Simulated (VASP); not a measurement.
# BHSeF₂: screened Coulomb integrals of an active space by constrained RPA

BHSeF₂, molecule in box, 5 atoms in the cell.

| Functional | Screened Coulomb integral, mean over all pairs of target states (eV) | Bare Coulomb integral, mean over all pairs (eV) | Screened exchange between different states, mean (eV) | Bare exchange between different states, mean (eV) | Time (s) |
|---|---|---|---|---|---|
| LDA | 5.89 | 7.56 | 0.12 | 0.15 | 349 |
| PBE | 5.79 | 7.43 | 0.11 | 0.14 | 292 |
| r2SCAN | 6.12 | 7.73 | 0.13 | 0.16 | 533 |
| PBE0 | 5.99 | 7.25 | 0.09 | 0.11 | 268 |
| HSE06 | 5.89 | 7.29 | 0.09 | 0.11 | 267 |

Limits: the cutoff lies under the usual one of these potentials, so the numbers hold a basis-set error; state 2 reaches far out, so the box's size bears on the integrals with it; the molecule sits in a small periodic box, and no larger one was tried.

## Input of the first row

INCAR.step1:
```
SYSTEM = BHSeF2
ENCUT = 420
PREC = Accurate
ISMEAR = -1
SIGMA = 0.02
LASPH = .True.
EDIFF = 1E-7
GGA = CA
ALGO = Normal
NELM = 150
LWAVE = .True.
LCHARG = .False.
```

INCAR.step2, as INCAR.step1 but for:
```
- ALGO = Normal
- NELM = 150
+ ALGO = Exact
+ NELM = 1
+ NBANDS = 132
+ LOPTICS = .True.
```

INCAR.step3:
```
SYSTEM = BHSeF2
ENCUT = 420
PREC = Accurate
ISMEAR = -1
SIGMA = 0.02
LASPH = .True.
GGA = CA
ALGO = CRPA
NBANDS = 132
ENCUTGW = 90
PRECFOCK = Fast
LOCALIZED_BASIS = BLOCH
LWAVE = .False.
LCHARG = .False.
NCRPA_BANDS = 12 13
NTARGET_STATES = 12 13
```

KPOINTS:
```
k-points
0
Gamma
  1 1 1
```

POSCAR:
```
BHSeF2
1.0
    7.1300000000      0.0000000000      0.0000000000
    0.0000000000      8.1100000000      0.0000000000
    0.0000000000      0.0000000000      6.3400000000
F B Se H
2 1 1 1
Direct
    0.6493969100      0.3085450000      0.6059148300
    0.3506030900      0.4023797700      0.6044164200
    0.5279382800      0.4238224400      0.5534700400
    0.6163534400      0.6180271200      0.4047476400
    0.4285413700      0.6914550000      0.3940851700
```

Commands (each step's output is kept before the next begins):
```
cat potpaw_LDA.64/F_GW/POTCAR potpaw_LDA.64/B_GW/POTCAR potpaw_LDA.64/Se_GW/POTCAR potpaw_LDA.64/H_GW/POTCAR > POTCAR
cp INCAR.step1 INCAR
mpirun -np 4 vasp_std > vasp.out
cp INCAR.step2 INCAR
mpirun -np 4 vasp_std > vasp.out
cp INCAR.step3 INCAR
mpirun -np 4 vasp_std > vasp.out
```

Changes of the last row against the first:
```
(all steps)
- GGA = CA
+ GGA = PE
+ LHFCALC = True
+ HFSCREEN = 0.2
- cat potpaw_LDA.64/F_GW/POTCAR potpaw_LDA.64/B_GW/POTCAR potpaw_LDA.64/Se_GW/POTCAR potpaw_LDA.64/H_GW/POTCAR > POTCAR
+ cat potpaw_PBE.64/F_GW/POTCAR potpaw_PBE.64/B_GW/POTCAR potpaw_PBE.64/Se_GW/POTCAR potpaw_PBE.64/H_GW/POTCAR > POTCAR
```

VASP 6.6.1 took 349 s on 4 cores (AMD EPYC 9R45 (Zen 5)), a shared host.
